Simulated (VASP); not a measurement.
# TaS$_{2}$ (relaxed from the layer:CdI2 structure): computed properties

All values below come from PBEsol GGA, VASP's PBE PAW potentials (set 64) (plane waves; VASP).

- space group: P-3m1 (164)
- cell: a = 3.3288 Å, b = 3.3288 Å, c = 22.0277 Å, α = 90.00°, β = 90.00°, γ = 120.00°
- band gap (over mesh and band path): none (metal, semimetal or under 0.01 eV)

```
TaS2
1.0
    3.32883     0.00000     0.00000
   -1.66441     2.88285     0.00000
    0.00000     0.00000    22.02771
Ta S
1 2
Direct
  0.00000   0.00000   0.50000
  0.33333   0.66667   0.56964
  0.66667   0.33333   0.43036
```

The cell holds vacuum, so volume and density refer to the whole cell. The cell holds a wide vacuum, so values per volume refer to the whole cell. Unless said otherwise, spin-orbit coupling is left out, though it shifts the bands of the heavy elements here.

The cell is a single undistorted 1T layer with vacuum, built from a generated structure. With one formula unit, it can't hold the star-of-David charge-density wave that 1T-TaS$_{2}$ forms at low temperature, so the missing gap belongs to the undistorted layer only.
